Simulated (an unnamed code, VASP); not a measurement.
# Cross-check of PtSe2 between VASP and the unnamed code, part 2 of 2

Aim: how closely do two programs agree when they are given the same cell, functional and k mesh? The cell is generated by rule, not measured, and may not be a known phase. The cell is taken from a series of runs on this material, whose earlier steps may have relaxed, scaled, displaced or heated it; both programs get it as it stands.

VASP 6.6.1 and the unnamed code.

So far: The starting structure; VASP: zone-centre phonons, LDA.

## Step 2: VASP: zone-centre phonons, LDA (continued)

Level of this step: LDA; plane waves and PAW (Pt, Se); invented cell (VASP).

Numbers of over 12 decimals in the logs are rounded to 6 here.

From OUTCAR (step 2):

```text
ion  position               nearest neighbor table
   1  0.500  0.500  0.500-   5 2.51   6 2.51   5 2.51   6 2.51   3 2.52   4 2.52
   2  0.000  0.000  0.000-   3 2.51   4 2.51   3 2.51   4 2.51   5 2.52   6 2.52
   3  0.732  0.877  0.500-   2 2.51   2 2.51   1 2.52
   4  0.268  0.123  0.500-   2 2.51   2 2.51   1 2.52
   5  0.232  0.623  0.000-   1 2.51   1 2.51   2 2.52
   6  0.768  0.377  0.000-   1 2.51   1 2.51   2 2.52

  LATTYP: Found a simple orthorhombic cell.
 ALAT       =     3.8551638804
 B/A-ratio  =     1.3888284654
 C/A-ratio  =     1.5123402286

 Subroutine GETGRP returns: Found  8 space group operations
 (whereof  4 operations were pure point group operations)

The static configuration has the point symmetry C_2h.
 The point group associated with its full space group is D_2h.

 Found    120 irreducible k-points:

   k-points           NKPTS =    120   k-points in BZ     NKDIM =    120   number of bands    NBANDS=     28

   dimension x,y,z NGX =    40 NGY =   48 NGZ =   28
   dimension x,y,z NGXF=    80 NGYF=   96 NGZF=   56

   ENCUT  =  500.0 eV  36.75 Ry    6.06 a.u.   9.76 10.63  7.03*2*pi/ulx,y,z

   NELECT =      44.0000    total number of electrons

 k-points in reciprocal lattice and weights: Automatic mesh
   0.00000000  0.00000000  0.00000000       0.002
   0.12500000  0.00000000  0.00000000       0.004
   0.25000000  0.00000000  0.00000000       0.004
   0.37500000  0.00000000  0.00000000       0.004
   0.50000000  0.00000000  0.00000000       0.002
   0.00000000  0.16666667  0.00000000       0.004
   0.12500000  0.16666667  0.00000000       0.008
   0.25000000  0.16666667  0.00000000       0.008
   0.37500000  0.16666667  0.00000000       0.008
[...]
-----------------------------------------------------------------------------------
    total drift:                               -0.000000     -0.000000     -0.000000

 Eigenvectors and eigenvalues of the dynamical matrix
 ----------------------------------------------------

   1 f  =    6.573437 THz    41.302120 2PiTHz  219.266244 cm-1    27.185537 meV
             X         Y         Z           dx          dy          dz
      2.677081  2.915160  1.927582    -0.000000    0.000000   -0.377108
      0.000000  0.000000  0.000000    -0.000000    0.000000    0.377108
      3.920056  5.112787  1.927582     0.000000    0.000000   -0.422960
      1.434105  0.717533  1.927582    -0.000000   -0.000000   -0.422960
      1.242976  3.632693  0.000000    -0.000000    0.000000    0.422960
      4.111186  2.197627  0.000000     0.000000   -0.000000    0.422960

   2 f  =    6.497579 THz    40.825495 2PiTHz  216.735915 cm-1    26.871817 meV
             X         Y         Z           dx          dy          dz
      2.677081  2.915160  1.927582     0.000000    0.000000   -0.000000
      0.000000  0.000000  0.000000     0.000000   -0.000000    0.000000
      3.920056  5.112787  1.927582    -0.373967   -0.331887   -0.000000
      1.434105  0.717533  1.927582     0.373967    0.331887   -0.000000
      1.242976  3.632693  0.000000     0.373967   -0.331887    0.000000
      4.111186  2.197627  0.000000    -0.373967    0.331887    0.000000

   3 f  =    6.409448 THz    40.271752 2PiTHz  213.796185 cm-1    26.507337 meV
             X         Y         Z           dx          dy          dz
      2.677081  2.915160  1.927582     0.000000    0.000000    0.472942
      0.000000  0.000000  0.000000     0.000000   -0.000000    0.472942
      3.920056  5.112787  1.927582    -0.000000   -0.000000   -0.371703
      1.434105  0.717533  1.927582    -0.000000   -0.000000   -0.371703
      1.242976  3.632693  0.000000    -0.000000    0.000000   -0.371703
      4.111186  2.197627  0.000000    -0.000000    0.000000   -0.371703

   4 f  =    6.365639 THz    39.996491 2PiTHz  212.334868 cm-1    26.326156 meV
             X         Y         Z           dx          dy          dz
      2.677081  2.915160  1.927582    -0.263220   -0.081439    0.000000
      0.000000  0.000000  0.000000    -0.263220    0.081439    0.000000
      3.920056  5.112787  1.927582     0.207083    0.411289   -0.000000
      1.434105  0.717533  1.927582     0.207083    0.411289   -0.000000
      1.242976  3.632693  0.000000     0.207083   -0.411289   -0.000000
      4.111186  2.197627  0.000000     0.207083   -0.411289   -0.000000

   5 f  =    5.816724 THz    36.547554 2PiTHz  194.025025 cm-1    24.056026 meV
             X         Y         Z           dx          dy          dz
      2.677081  2.915160  1.927582    -0.159759    0.366928   -0.000000
      0.000000  0.000000  0.000000     0.159759    0.366928    0.000000
      3.920056  5.112787  1.927582    -0.294877   -0.288042   -0.000000
      1.434105  0.717533  1.927582    -0.294877   -0.288042    0.000000
      1.242976  3.632693  0.000000     0.294877   -0.288042   -0.000000
      4.111186  2.197627  0.000000     0.294877   -0.288042   -0.000000

   6 f  =    5.348152 THz    33.603433 2PiTHz  178.395165 cm-1    22.118172 meV
             X         Y         Z           dx          dy          dz
      2.677081  2.915160  1.927582     0.000000    0.000000    0.000000
      0.000000  0.000000  0.000000     0.000000    0.000000    0.000000
      3.920056  5.112787  1.927582     0.388080    0.315269   -0.000000
      1.434105  0.717533  1.927582    -0.388080   -0.315269    0.000000
      1.242976  3.632693  0.000000     0.388080   -0.315269    0.000000
      4.111186  2.197627  0.000000    -0.388080    0.315269   -0.000000

   7 f  =    4.953636 THz    31.124610 2PiTHz  165.235496 cm-1    20.486581 meV
             X         Y         Z           dx          dy          dz
      2.677081  2.915160  1.927582    -0.000000   -0.000000    0.000000
      0.000000  0.000000  0.000000    -0.000000   -0.000000    0.000000
      3.920056  5.112787  1.927582     0.000000   -0.000000   -0.500000
      1.434105  0.717533  1.927582     0.000000    0.000000    0.500000
      1.242976  3.632693  0.000000    -0.000000    0.000000   -0.500000
      4.111186  2.197627  0.000000     0.000000    0.000000    0.500000

   8 f  =    4.836628 THz    30.389429 2PiTHz  161.332540 cm-1    20.002677 meV
             X         Y         Z           dx          dy          dz
      2.677081  2.915160  1.927582    -0.000000    0.000000    0.000000
      0.000000  0.000000  0.000000    -0.000000    0.000000    0.000000
      3.920056  5.112787  1.927582     0.000000   -0.000000    0.500000
      1.434105  0.717533  1.927582    -0.000000    0.000000   -0.500000
      1.242976  3.632693  0.000000     0.000000   -0.000000   -0.500000
      4.111186  2.197627  0.000000    -0.000000    0.000000    0.500000

   9 f  =    4.636346 THz    29.131018 2PiTHz  154.651840 cm-1    19.174376 meV
             X         Y         Z           dx          dy          dz
      2.677081  2.915160  1.927582    -0.000000    0.000000    0.000000
      0.000000  0.000000  0.000000    -0.000000   -0.000000   -0.000000
      3.920056  5.112787  1.927582     0.331887   -0.373967   -0.000000
      1.434105  0.717533  1.927582    -0.331887    0.373967   -0.000000
      1.242976  3.632693  0.000000    -0.331887   -0.373967    0.000000
      4.111186  2.197627  0.000000     0.331887    0.373967   -0.000000

  10 f  =    4.509399 THz    28.333392 2PiTHz  150.417371 cm-1    18.649369 meV
             X         Y         Z           dx          dy          dz
      2.677081  2.915160  1.927582    -0.339431    0.398890   -0.000000
      0.000000  0.000000  0.000000    -0.339431   -0.398890   -0.000000
      3.920056  5.112787  1.927582     0.267151   -0.203634    0.000000
      1.434105  0.717533  1.927582     0.267151   -0.203634   -0.000000
      1.242976  3.632693  0.000000     0.267151    0.203634    0.000000
      4.111186  2.197627  0.000000     0.267151    0.203634   -0.000000

  11 f  =    4.343704 THz    27.292300 2PiTHz  144.890383 cm-1    17.964110 meV
             X         Y         Z           dx          dy          dz
      2.677081  2.915160  1.927582    -0.500616   -0.258408   -0.000000
      0.000000  0.000000  0.000000     0.500616   -0.258408   -0.000000
      3.920056  5.112787  1.927582    -0.223645    0.203193    0.000000
      1.434105  0.717533  1.927582    -0.223645    0.203193   -0.000000
      1.242976  3.632693  0.000000     0.223645    0.203193    0.000000
      4.111186  2.197627  0.000000     0.223645    0.203193   -0.000000

  12 f  =    3.653238 THz    22.953971 2PiTHz  121.858904 cm-1    15.108572 meV
             X         Y         Z           dx          dy          dz
      2.677081  2.915160  1.927582     0.000000   -0.000000    0.000000
      0.000000  0.000000  0.000000     0.000000    0.000000   -0.000000
      3.920056  5.112787  1.927582    -0.315269    0.388080   -0.000000
      1.434105  0.717533  1.927582     0.315269   -0.388080   -0.000000
      1.242976  3.632693  0.000000    -0.315269   -0.388080    0.000000
      4.111186  2.197627  0.000000     0.315269    0.388080   -0.000000

  13 f  =    2.422589 THz    15.221577 2PiTHz   80.808877 cm-1    10.019019 meV
             X         Y         Z           dx          dy          dz
      2.677081  2.915160  1.927582     0.473139   -0.148870   -0.000000
      0.000000  0.000000  0.000000    -0.473139   -0.148870   -0.000000
      3.920056  5.112787  1.927582    -0.336199    0.118146    0.000000
      1.434105  0.717533  1.927582    -0.336199    0.118146   -0.000000
      1.242976  3.632693  0.000000     0.336199    0.118146   -0.000000
      4.111186  2.197627  0.000000     0.336199    0.118146   -0.000000
    [... 43 further lines ...]
      1.242976  3.632693  0.000000    -0.333435    0.000996   -0.000000
      4.111186  2.197627  0.000000    -0.333435    0.000996   -0.000000

 ELASTIC MODULI CONTR FROM IONIC RELAXATION (kBar)
 Direction    XX          YY          ZZ          XY          YZ          ZX
 --------------------------------------------------------------------------------
 XX        -116.9420    127.8204   -155.8924     -0.0000     -0.0000      0.0000
 YY         127.8204   -235.5345     81.6177      0.0000      0.0000      0.0000
 ZZ        -155.8924     81.6177   -290.0631     -0.0000      0.0000      0.0000
 XY          -0.0000      0.0000     -0.0000    -63.5731      0.0000     -0.0000
 YZ          -0.0000      0.0000      0.0000      0.0000    -56.5024      0.0000
 ZX           0.0000      0.0000      0.0000     -0.0000      0.0000   -533.3505
 --------------------------------------------------------------------------------
```

## Step 3: unnamed code: zone-centre phonons, LDA

The unnamed code runs on its default PAW (the set named soft_2) files.

The same cell, functional (in two slightly different forms), mesh and smearing now go to the unnamed code, which takes its cutoff from its data sets.

input.yaml reads:

```yaml
crystal:
  lattice:
    - [5.3541613358, 0.0, 0.0]
    - [0.0, 5.8303194241, 0.0]
    - [0.0, 0.0, 3.8551638804]
  atoms:
    - { symbol: Pt, position: [0.5, 0.5, 0.5] }
    - { symbol: Pt, position: [0.0, 0.0, 0.0] }
    - { symbol: Se, position: [0.7321513534, 0.8769307772, 0.5] }
    - { symbol: Se, position: [0.2678486466, 0.1230692228, 0.5] }
    - { symbol: Se, position: [0.2321513534, 0.6230692228, 0.0] }
    - { symbol: Se, position: [0.7678486466, 0.3769307772, 0.0] }
kpoints:
  mp_grid: { grid: [8, 6, 10] }
hamiltonian:
  xc: lda
scf:
  occupations: { method: methfessel_paxton, width: 0.2 }
output:
  eigenvalues: true
phonons:
  method: dfpt
```

Started as:

```
$ dft run input.yaml --threads 8 --pin off --max-ram 14336MiB --backend cpu --events-out ev --progress --plain --runs-dir out
```

The log of the run:

```text
zone centre: on kpoints.mp_grid the ground state, and the responses unless they are solved on pairs of k-points, stand on 156 of the mesh's 480 k-points, reduced under 2 symmetry operations, with k and −k counted as one. Each operation leaves every solved displacement unchanged or reverses it
Engine: dft, aarch64-unknown-linux-gnu
Pseudopotentials: kind: paw
Pseudopotential: Pt, paw, valence charge 18, recommended cutoff 420 eV (normal), Pt.paw
Pseudopotential: Se, paw, valence charge 16, recommended cutoff 420 eV (normal), Se.paw
Functional definition: SPW92
  exchange = slater_x
  correlation = pw_c
Crystal: 6 atoms, lattice volume = 120.345 Å³
Basis set: ecut = 420 eV, 2367 PW (Γ), exchange–correlation on 72×80×60 points (8 copies of the dense FFT grid, shifted against one another)
Bands: 60, of which v1, the nominal top of the filled ones, is band 50 counted from 1 (49 counted from 0)
Symmetry: 8 space group operations
k-points: 156 of 480 (irreducible under 2 space group operations, time reversal used)
Non-local potential: Pt, projectors of the file, l = 0: 3, l = 1: 2, l = 2: 2, l = 3: 1
Non-local potential: Se, projectors of the file, l = 0: 2, l = 1: 2, l = 2: 3, l = 3: 1
PAW form: soft (Blöchl's): semilocal exchange-correlation on the pseudo side does not see the compensation charge
PAW frozen core: Pt, regenerated for the run's functional, and the local potential with it (the file was generated under x = pbe(κ = 0.804, μ = 0.219515), c = pbe(β = 0.066725))
PAW frozen core: Se, regenerated for the run's functional, and the local potential with it (the file was generated under x = pbe(κ = 0.804, μ = 0.219515), c = pbe(β = 0.066725))
PAW one-centre angular grid: Pt, 590 points (default); XC on 64 Gauss nodes
PAW one-centre angular grid: Se, 590 points (default); XC on 64 Gauss nodes
Initial density: superposition of atomic densities (neutral atoms: chi_scale 0, normalization atom), corrected by the library's trained network
Initial wavefunctions: pseudopotential atomic-orbital guess
Functional: x = slater, c = lda
SCF iter   1: F=—  HF=-46024.494119 eV  |F-HF|=—  |Δ(HF+E_count)|=         —  Δρ=7.55e-3  dr2=2.82e-2  ethr=1.77e-3  ⟨swp⟩=5.6  Hψ=31584  notcnv=0
preconditioner: auto → LDOS  [metal: Δε(μ)=0.008 eV  Ē_g=9.991 eV  σ=0.200 eV  W_gap=0.03  n_scr=38 (ndim 8)  ℏωp=22.5 eV  f_vac=0.037  D(μ)=3.30/eV (n_scr^D=20)  β→1.0]
SCF iter   2: F=—  HF=-46024.488203 eV  |F-HF|=—  |Δ(HF+E_count)|=   5.92e-3  S|Δr|=    0.00e0  Δρ=2.50e-3  dr2=5.86e-3  ethr=2.82e-5  ⟨swp⟩=2.0  Hψ=18275  notcnv=0  defer=3
SCF iter   3: F=—  HF=-46024.485385 eV  |F-HF|=—  |Δ(HF+E_count)|=   2.82e-3  S|Δr|=    0.00e0  Δρ=4.94e-4  dr2=4.37e-4  ethr=5.86e-6  ⟨swp⟩=2.0  Hψ=16076  notcnv=0  defer=3
SCF iter   4: F=—  HF=-46024.485203 eV  |F-HF|=—  |Δ(HF+E_count)|=   1.82e-4  S|Δr|=    0.00e0  Δρ=1.08e-4  dr2=1.02e-5  ethr=4.37e-7  ⟨swp⟩=2.0  Hψ=15443  notcnv=0  defer=3
SCF iter   5: F=—  HF=-46024.485196 eV  |F-HF|=—  |Δ(HF+E_count)|=   6.93e-6  S|Δr|=    0.00e0  Δρ=2.34e-5  dr2=7.39e-7  ethr=1.02e-8  ⟨swp⟩=2.0  Hψ=12227  notcnv=0  defer=3
SCF iter   6: F=—  HF=-46024.485197 eV  |F-HF|=—  |Δ(HF+E_count)|=   7.01e-7  S|Δr|=    0.00e0  Δρ=5.27e-6  dr2=2.68e-8  ethr=7.39e-10  ⟨swp⟩=2.0  Hψ=12117  notcnv=0  defer=3
SCF iter   7: F=—  HF=-46024.485197 eV  |F-HF|=—  |Δ(HF+E_count)|=   7.01e-9  S|Δr|=    0.00e0  Δρ=1.13e-6  dr2=1.04e-9  ethr=2.68e-11  ⟨swp⟩=2.9  Hψ=16844  notcnv=0  defer=3
SCF iter   8: F=—  HF=-46024.485197 eV  |F-HF|=—  |Δ(HF+E_count)|=  1.75e-10  S|Δr|=    0.00e0  Δρ=2.87e-7  dr2=6.55e-11  ethr=1.04e-12  ⟨swp⟩=3.0  Hψ=17570  notcnv=0  defer=3
SCF iter   9: F=-46024.485197 eV  HF=-46024.485197 eV  |F-HF|=1.46e-11  |Δ(HF+E_count)|=  2.91e-11  S|Δr|=    0.00e0  Δρ=6.55e-8  dr2=4.19e-12  ethr=1.00e-12  ⟨swp⟩=9.2  Hψ=46684  notcnv=0
SCF 1 converged in 9 iterations: F = -46024.485197 eV  dr2 = 4.19e-12
  greatest PAW one-centre occupation: 1.000 electrons in one spin orbital (limit 2), on the Se atom at site 5 (counted from 0), in its partial waves of l = 2
DFPT response loops at Γ: preconditioner auto → Kerker (q_TF=auto, 2.645 Å⁻¹) (partly filled bands, converged f_vac=0.034); β = 1.00, the filter's whole step (`scf.mixing.beta` (0.50) is not read by the response loops under this deck's `scf.mixing.preconditioner`; to damp them name `kerker` or `kerker_dos`, under which they read `scf.mixing.beta`, and type it under 1.00, their step now; both keys bind the ground state too); Broyden in place of MSR1
SCF converged after 9 iterations
Stability not checked: this state was not tested for a lower state beside it, because cold or Methfessel-Paxton smearing, or corrected tetrahedra, fill the levels in a way that the test cannot read (fill_not_monotonic; see scf.lower_state_search)
Free energy (F): -46024.485197 eV
Harris-Foulkes:  -46024.485197 eV  (|F-HF|=1.46e-11)
Internal energy: -46024.484592 eV  (E = F + TS)
E sigma→0 (E₀):  -46024.485045 eV
Entropy (-TS):   -0.000605 eV (-0.101 meV/atom)
Fermi energy:    13.187767 eV
--- Per-component energies (eV) ---
  E_band       = -1933.867523
  E_kinetic    = 1753.570422
  E_local      = -13094.073581  (includes V_loc(G=0)·N_el)
  E_nonlocal   = -1937.089721
  E_hartree    = 6044.036060
  E_xc         = -936.221450
  E_vxc        = -1000.793818  (∫ρ·V_xc dr)
  E_paw        = -25667.077115  (= ΣΔE_a)
  E_vpaw       = 256.449098  (= ΣTr[D̂ρ^β])
  E_aug_tail   = -0.002127  (compensation charges beyond the density's cutoff)
  E_ewald      = -12197.424268
  E_core_change = 9.797188  (= ΣΔE_core)
  E_smearing   = -0.000605  (= −TS)
  E_closure    = -0.000000  (closes the sum)
  Σ components = -46024.485197   (vs F -46024.485197, Δ=0.00e0)
--- Band table (eV; the first three rows and the last of 156) ---
  k-point 0: bands = [... 46 lower, 10.5323, 11.5302, 12.5335, 13.0251, 13.7369, 15.3556, 15.3774, 15.5966, ... 6 higher]
  k-point 1: bands = [... 46 lower, 10.7218, 11.4676, 12.6150, 13.0833, 13.6592, 14.8963, 15.0301, 15.3815, ... 6 higher]
  k-point 2: bands = [... 46 lower, 10.9765, 11.2022, 12.8201, 13.1492, 13.2283, 14.4107, 14.5319, 14.7481, ... 6 higher]
  k-point 155: bands = [... 46 lower, 11.3963, 11.3963, 12.5710, 12.5710, 13.9636, 13.9636, 14.0922, 14.0922, ... 6 higher]
--- Phonons (Γ-DFPT): 6 representative perturbations + reference, on 156 of 480 k-points (Σ response iterations 21) ---
  k mesh reduced under 2 symmetry operations, with k and −k counted as one. Each operation leaves every solved displacement unchanged or reverses it
  ASR residual: 7.008e-5 → 0.000e0 eV/Å²; symmetrization residual: 2.443e-5 eV/Å²
  ASR residual per site (eV/Å²): 7.01e-5 7.01e-5 1.18e-5 1.18e-5 1.18e-5 1.18e-5
  Γ frequencies (cm⁻¹): 0.00 0.00 0.00 72.26 75.96 80.17 122.46 144.55 150.23 155.02 159.94 164.14 177.20 192.86 210.89 213.08 215.31 217.90
  non-analytic LO–TO correction: not included (Born effective charges unavailable; polar crystals: no LO–TO splitting at Γ)
```

The job ended after 3.6 min (8 threads of Arm Neoverse N1, shared host; peak memory 3.3 GiB).

In the SCF lines HF is the Harris–Foulkes energy and dr2 the Hartree energy of the density residual, in eV; the loop may stop once dr2 is under the threshold and the program's other checks hold. Hψ counts applications of the Hamiltonian.

## Step 4: Side by side

Known differences besides the potentials themselves: the data sets hold 100 valence electrons in the unnamed code (on its default PAW (the set named soft_2) files) and 44 in VASP; the cutoff is 420 eV in the unnamed code and 500 eV in VASP; VASP's log shows a relativistic correction to its local exchange, the unnamed code's none. Total energies have different zeros and are not compared.

Compared:

| quantity | unnamed code | VASP | difference |
| --- | --- | --- | --- |
| optical mode 1 (cm⁻¹) | 72.3 | 71.9 | +0.43 % |
| optical mode 2 (cm⁻¹) | 76.0 | 75.9 | +0.12 % |
| optical mode 3 (cm⁻¹) | 80.2 | 80.8 | -0.79 % |
| optical mode 4 (cm⁻¹) | 122.5 | 121.9 | +0.49 % |
| optical mode 5 (cm⁻¹) | 144.6 | 144.9 | -0.23 % |
| optical mode 6 (cm⁻¹) | 150.2 | 150.4 | -0.12 % |
| optical mode 7 (cm⁻¹) | 155.0 | 154.7 | +0.24 % |
| optical mode 8 (cm⁻¹) | 159.9 | 161.3 | -0.86 % |
| optical mode 9 (cm⁻¹) | 164.1 | 165.2 | -0.66 % |
| optical mode 10 (cm⁻¹) | 177.2 | 178.4 | -0.67 % |
| optical mode 11 (cm⁻¹) | 192.9 | 194.0 | -0.60 % |
| optical mode 12 (cm⁻¹) | 210.9 | 212.3 | -0.68 % |
| optical mode 13 (cm⁻¹) | 213.1 | 213.8 | -0.33 % |
| optical mode 14 (cm⁻¹) | 215.3 | 216.7 | -0.66 % |
| optical mode 15 (cm⁻¹) | 217.9 | 219.3 | -0.62 % |

Modes are paired by rising frequency, not by their patterns, so a pair may set unlike modes beside each other; they are those without the splitting of longitudinal modes.

## Step 5: Summary of results

| Item | Value |
| --- | --- |
| r.m.s. difference of the optical zone-centre modes, each program's sorted by frequency (zone-centre phonons, LDA) | 0.95 cm⁻¹ |
| difference in optical mode 8 (zone-centre phonons, LDA) | -0.9 % |

**Reading.** The r.m.s. difference of the optical zone-centre modes, each program's sorted by frequency is 0.95 cm⁻¹ (zone-centre phonons, LDA). The data sets hold unlike numbers of valence electrons (100 in the unnamed code and 44 in VASP), so part of the differences may come from the potentials. Among the rows given in per cent, the largest difference of the zone-centre phonons, LDA pair is in optical mode 8, -0.9 %. Such differences can come from data sets, numerical settings and the points named under the comparisons, not from the functional's error against experiment.

[Lines on the potential files, build, host, timing and source positions are cut from VASP's logs without a mark.]

[Logs are printed without paths, hosts, clocks, repeated set-up lines and the standing remarks that a program may print on its own settings, such as how far it seeks lower states.]

[Hosts, paths, dates, database ids (printed as entryN), source tags and the programs' standing remarks are cut or masked in the printed files.]

[VASP runs that did not converge can be left out without a line of their own.]
